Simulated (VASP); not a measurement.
# ZrPbO3 (Pm-3m) in VASP: single point with PBEsol

Aim: the single point of ZrPbO3 with PBEsol.

Everything below comes from runs of VASP 6.6.1. Logs are shortened: lines on timing, memory, paths and dates and some standing lists are left out, and cuts for length are marked.

### 1 The cell of the first run

It takes space group Pm-3m (No. 221, cubic). Conventional cell: a = 4.142 Å, b = 4.142 Å, c = 4.142 Å, α = 90.00°, β = 90.00°, γ = 90.00°. Within 3.9 Å of Pb (site symmetry m-3m) lie 12 O at 2.93 Å and 8 Zr at 3.59 Å. Within 2.7 Å of Zr (site symmetry m-3m) lie 6 O at 2.07 Å. O (site symmetry 4/mmm) has 2 Zr at 2.07 Å within 2.7 Å.

### 2 Single point, PBEsol

INCAR

```
PREC = Accurate ; ENCUT = 600
EDIFF = 1E-6 ; ISMEAR = 0
SIGMA = 0.05 ; LREAL = F
LASPH = T ; NELM = 120
ALGO = Normal ; ISIF = 2
LWAVE = F ; LCHARG = F
GGA = PS ; NBANDS = 30
GGA_COMPAT = F
```

KPOINTS

```
Automatic mesh
0
Gamma
  4 4 4
```

POSCAR

```
ZrPbO3
1.0
    4.1416923713      0.0000000000      0.0000000000
    0.0000000000      4.1416923713      0.0000000000
    0.0000000000      0.0000000000      4.1416923713
Pb Zr O
1 1 3
Direct
    0.0000000000      0.0000000000      0.0000000000
    0.5000000000      0.5000000000      0.5000000000
    0.5000000000      0.5000000000      0.0000000000
    0.5000000000      0.0000000000      0.5000000000
    0.0000000000      0.5000000000      0.5000000000
```

Potentials or basis: VASP PAW PBE potentials, release 64 (Pb_d, Zr_sv, O).

On the command line:

```sh
$ cat potpaw_PBE.64/Pb_d/POTCAR potpaw_PBE.64/Zr_sv/POTCAR potpaw_PBE.64/O/POTCAR > POTCAR
$ mpirun -np 1 vasp_std > vasp.out
```

OUTCAR:

```text
PREC = Accurate
   ENCUT = 600
   EDIFF = 1E-6
   ISMEAR = 0
   LREAL = F
   LASPH = T
   NELM = 120
   ISIF = 2
   GGA = PS

 ion  position               nearest neighbor table
   1  0.000  0.000  0.000-   3 2.93   4 2.93   5 2.93   4 2.93   5 2.93   3 2.93   5 2.93   5 2.93
                             3 2.93   4 2.93   4 2.93   3 2.93   2 3.59   2 3.59   2 3.59   2 3.59
   2  0.500  0.500  0.500-   3 2.07   4 2.07   5 2.07   3 2.07   4 2.07   5 2.07   1 3.59   1 3.59
                             1 3.59   1 3.59   1 3.59   1 3.59   1 3.59   1 3.59
   3  0.500  0.500  0.000-   2 2.07   2 2.07   1 2.93   1 2.93   1 2.93   1 2.93
   4  0.500  0.000  0.500-   2 2.07   2 2.07   1 2.93   1 2.93   1 2.93   1 2.93
   5  0.000  0.500  0.500-   2 2.07   2 2.07   1 2.93   1 2.93   1 2.93   1 2.93

  LATTYP: Found a simple cubic cell.
 ALAT       =     4.1416923713

  Lattice vectors:

 A1 = (   4.1416923713,   0.0000000000,   0.0000000000)
 A2 = (   0.0000000000,   4.1416923713,   0.0000000000)
 A3 = (   0.0000000000,   0.0000000000,   4.1416923713)

Analysis of symmetry for initial positions (statically):
=====================================================================
 Subroutine PRICEL returns:
 Original cell was already a primitive cell.

 Routine SETGRP: Setting up the symmetry group for a
 simple cubic supercell.

 Subroutine GETGRP returns: Found 48 space group operations
 (whereof 48 operations were pure point group operations)
 out of a pool of 48 trial point group operations.

The static configuration has the point symmetry O_h .

Analysis of symmetry for dynamics (positions and initial velocities):
=====================================================================
 Subroutine PRICEL returns:
 Original cell was already a primitive cell.

 Routine SETGRP: Setting up the symmetry group for a
 simple cubic supercell.

 Subroutine GETGRP returns: Found 48 space group operations
 (whereof 48 operations were pure point group operations)
 out of a pool of 48 trial point group operations.

The dynamic configuration has the point symmetry O_h .

 Subroutine INISYM returns: Found 48 space group operations
 (whereof 48 operations are pure point group operations),
 and found     1 'primitive' translations

----------------------------------------------------------------------------------------

                                     Primitive cell

  volume of cell :      71.0450

  direct lattice vectors                    reciprocal lattice vectors
     4.141692371  0.000000000  0.000000000     0.241447194  0.000000000  0.000000000
     0.000000000  4.141692371  0.000000000     0.000000000  0.241447194  0.000000000
     0.000000000  0.000000000  4.141692371     0.000000000  0.000000000  0.241447194

  length of vectors
     4.141692371  4.141692371  4.141692371     0.241447194  0.241447194  0.241447194

  position of ions in fractional coordinates (direct lattice)
     0.000000000  0.000000000  0.000000000
     0.500000000  0.500000000  0.500000000
     0.500000000  0.500000000  0.000000000
     0.500000000  0.000000000  0.500000000
     0.000000000  0.500000000  0.500000000

  ion indices of the primitive-cell ions
   primitive index   ion index
                 1           1
                 2           2
                 3           3
                 4           4
                 5           5

----------------------------------------------------------------------------------------

 KPOINTS: Automatic mesh

Automatic generation of k-mesh.
 Grid dimensions read from file:
 generate k-points for:    4    4    4

 Generating k-lattice:

  Cartesian coordinates                     Fractional coordinates (reciprocal lattice)
     0.060361798  0.000000000  0.000000000     0.250000000  0.000000000  0.000000000
     0.000000000  0.060361798  0.000000000     0.000000000  0.250000000  0.000000000
     0.000000000  0.000000000  0.060361798     0.000000000  0.000000000  0.250000000

  Length of vectors
     0.060361798  0.060361798  0.060361798

  Shift w.r.t. Gamma in fractional coordinates (k-lattice)
     0.000000000  0.000000000  0.000000000

 Subroutine IBZKPT returns following result:
 ===========================================

 Found     10 irreducible k-points:

 Following reciprocal coordinates:
            Coordinates               Weight
  0.000000  0.000000  0.000000      1.000000
  0.250000  0.000000  0.000000      6.000000
  0.500000  0.000000  0.000000      3.000000
  0.250000  0.250000  0.000000     12.000000
  0.500000  0.250000  0.000000     12.000000
  0.500000  0.500000  0.000000      3.000000
  0.250000  0.250000  0.250000      8.000000
  0.500000  0.250000  0.250000     12.000000
  0.500000  0.500000  0.250000      6.000000
  0.500000  0.500000  0.500000      1.000000
   k-points           NKPTS =     10   k-points in BZ     NKDIM =     10   number of bands    NBANDS=     30
   number of dos      NEDOS =    301   number of ions     NIONS =      5
   total plane-waves  NPLWV =  46656
   dimension x,y,z NGX =    36 NGY =   36 NGZ =   36
   dimension x,y,z NGXF=    72 NGYF=   72 NGZF=   72
   ions per type =               1   1   3
   NGX,Y,Z   is equivalent  to a cutoff of  14.45, 14.45, 14.45 a.u.
   NGXF,Y,Z  is equivalent  to a cutoff of  28.90, 28.90, 28.90 a.u.
 SYSTEM =  unknown system
   PREC   = accura    normal or accurate (medium, high low for compatibility)
   ISTART =      0    job   : 0-new  1-cont  2-samecut
   ICHARG =      2    charge: 1-file 2-atom 10-const
   ISPIN  =      1    spin polarized calculation?
   LNONCOLLINEAR =      F non collinear calculations
   LSORBIT =      F    spin-orbit coupling
   LASPH  =      T    aspherical Exc in radial PAW
   ENCUT  =  600.0 eV  44.10 Ry    6.64 a.u.   8.27  8.27  8.27*2*pi/ulx,y,z
   NELM   =    120;   NELMIN=  2; NELMDL= -5     # of ELM steps
   EDIFF  = 0.1E-05   stopping-criterion for ELM
   LREAL  =      F    real-space projection
   EDIFFG = 0.1E-04   stopping-criterion for IOM
   NSW    =      0    number of steps for IOM
   IBRION =     -1    ionic relax: 0-MD 1-quasi-New 2-CG
   NFREE  =      0    steps in history (QN), initial steepest desc. (CG)
   ISIF   =      2    stress and relaxation
   ISYM   =      2    0-nonsym 1-usesym 2-fastsym
   POTIM  = 0.5000    time-step for ionic-motion
   TEBEG  =    0.0;   TEEND  =   0.0 temperature during run
   PSTRESS=    0.0 pullay stress
   NELECT =      44.0000    total number of electrons
   NUPDOWN=      -1.0000    fix difference up-down
   EMIN   =  10.00;   EMAX   =-10.00  energy-range for DOS
   EFERMI =   0.00;   METHOD = LEGACY
   ISMEAR =     0;   SIGMA  =   0.05  broadening in eV -4-tet -1-fermi 0-gaus
   EFERMI_NEDOS =   21; number of points for ismear=-14 and -15
   IALGO  =     38    algorithm
   IMIX   =      4    mixing-type and parameters
     AMIX     =   0.40;   BMIX     =  1.00
     AMIX_MAG =   1.60;   BMIX_MAG =  1.00
  volume/ion in A,a.u.               =      14.21        95.89
  Fermi-wavevector in a.u.,A,eV,Ry     =   1.395451  2.637020 26.494396  1.947283
  Thomas-Fermi vector in A             =   2.518901
   LORBIT       =      0    0 simple, 1 ext, 2 COOP (PROOUT), +10 PAW based schemes
   GGA     = PS    functional components
   LHFCALC =     F    Hartree Fock is set to
   AEXX    =    0.0000 exact exchange contribution
   IVDW    =     0    specifies the selected vdW correction
   LEPSILON=     F    determine dielectric tensor
   LRPA    =     F    only Hartree local field effects (RPA)
 non-spin polarized calculation
 Gauss-broadening in eV      SIGMA  =   0.05
  energy-cutoff  :      600.00
  volume of cell :       71.04
 maximum number of plane-waves:      2392
 NGX is ok and might be reduce to    36
   NGX = 17   NGY = 17   NGZ = 17

 number of electron      43.9999992 magnetization

 Free energy of the ion-electron system (eV)
  ---------------------------------------------------
  ext. energy  EPLUGINS =         0.00000000
  ---------------------------------------------------
  free energy    TOTEN  =       -41.08667709 eV

  energy without entropy =      -41.08667709  energy(sigma->0) =      -41.08667709

 E-fermi :   5.8006     XC(G=0): -11.2777

 val. band max:        5.4059302368   @ k =   0.5000   0.5000   0.0000
 cond. band min:       7.7293601422   @ k =   0.5000   0.0000   0.0000
 fundamental gap:      2.3234299053
 Fermi energy:         5.8006186927

 k-point     1 :       0.0000    0.0000    0.0000
  band No.  band energies     occupation
      1     -41.3505      2.00000
      2     -19.5926      2.00000
      3     -19.5926      2.00000
      4     -19.5926      2.00000
      5     -11.3311      2.00000
      6     -10.9169      2.00000
[... 22 lines left out ...]
     29      13.0530      0.00000
     30      13.0530      0.00000

 k-point     2 :       0.2500    0.0000    0.0000
  band No.  band energies     occupation
      1     -41.3485      2.00000
      2     -19.7471      2.00000
      3     -19.5890      2.00000
      4     -19.5890      2.00000
      5     -11.1452      2.00000
      6     -10.8307      2.00000
[... 22 lines left out ...]
     29      13.1340      0.00000
     30      14.6939      0.00000

 k-point     3 :       0.5000    0.0000    0.0000
  band No.  band energies     occupation
      1     -41.3464      2.00000
      2     -19.8915      2.00000
      3     -19.5855      2.00000
      4     -19.5855      2.00000
      5     -11.0382      2.00000
      6     -10.7101      2.00000
[... 22 lines left out ...]
     29      13.1851      0.00000
     30      15.7330      0.00000

 k-point     4 :       0.2500    0.2500    0.0000
  band No.  band energies     occupation
      1     -41.3464      2.00000
      2     -19.7440      2.00000
      3     -19.7406      2.00000
      4     -19.5852      2.00000
      5     -11.0293      2.00000
      6     -10.5033      2.00000
[... 154 lines left out ...]
     29      15.5395      0.00000
     30      16.9210      0.00000

 k-point     9 :       0.5000    0.5000    0.2500
  band No.  band energies     occupation
      1     -41.3403      2.00000
      2     -19.8759      2.00000
      3     -19.8759      2.00000
      4     -19.7295      2.00000
      5     -10.7187      2.00000
      6     -10.3836      2.00000
[... 22 lines left out ...]
     29      15.6751      0.00000
     30      17.0173      0.00000

 k-point    10 :       0.5000    0.5000    0.5000
  band No.  band energies     occupation
      1     -41.3383      2.00000
      2     -19.8718      2.00000
      3     -19.8718      2.00000
      4     -19.8718      2.00000
      5     -10.4760      2.00000
      6     -10.4760      2.00000
[... 22 lines left out ...]
     29      15.8848      0.00000
     30      15.8848      0.00000

------------------------ aborting loop because EDIFF is reached ----------------------------------------

  FORCE on cell =-STRESS in cart. coord.  units (eV):
  Direction    XX          YY          ZZ          XY          YZ          ZX
  --------------------------------------------------------------------------------------
  -------------------------------------------------------------------------------------
  Total        0.0502090      0.0502090      0.0502090      0.0000000     -0.0000000     -0.0000000
  in kB        1.1322932      1.1322932      1.1322932      0.0000000     -0.0000000     -0.0000000
  external PRESSURE =       1.1322932 kB  Pullay stress =       0.0000000 kB

 VOLUME and BASIS-vectors are now :
 -----------------------------------------------------------------------------
  energy-cutoff  :      600.00
  volume of cell :       71.04
      direct lattice vectors                 reciprocal lattice vectors
     4.141692371  0.000000000  0.000000000     0.241447194  0.000000000  0.000000000
     0.000000000  4.141692371  0.000000000     0.000000000  0.241447194  0.000000000
     0.000000000  0.000000000  4.141692371     0.000000000  0.000000000  0.241447194

 POSITION                                       TOTAL-FORCE (eV/Angst)
 -----------------------------------------------------------------------------------
      0.00000      0.00000      0.00000         0.000000      0.000000      0.000000
      2.07085      2.07085      2.07085         0.000000      0.000000      0.000000
      2.07085      2.07085      0.00000         0.000000      0.000000      0.000000
      2.07085      0.00000      2.07085         0.000000      0.000000      0.000000
      0.00000      2.07085      2.07085         0.000000      0.000000      0.000000
 -----------------------------------------------------------------------------------
    total drift:                                0.000000      0.000000      0.000000

  FREE ENERGIE OF THE ION-ELECTRON SYSTEM (eV)
  ---------------------------------------------------
  free  energy   TOTEN  =       -41.0866770949 eV

  energy  without entropy=      -41.0866770949  energy(sigma->0) =      -41.08667709
```

Run time: 36 s. Hardware: 1 thread of Intel Xeon 8481C, shared host; peak memory 0.21 GiB.

Results:

| Property | Result |
| --- | --- |
| Free energy | -41.0867 eV |
| Pressure | 0.1 GPa |
| Band gap on the k mesh | 2.32 eV (least direct gap 2.35 eV) |

Caveat: the PAW data sets were made with another functional, which shifts forces and pressure a little; spin-orbit coupling is left out, which moves the levels of the heavy elements. A k mesh can miss the band edges.
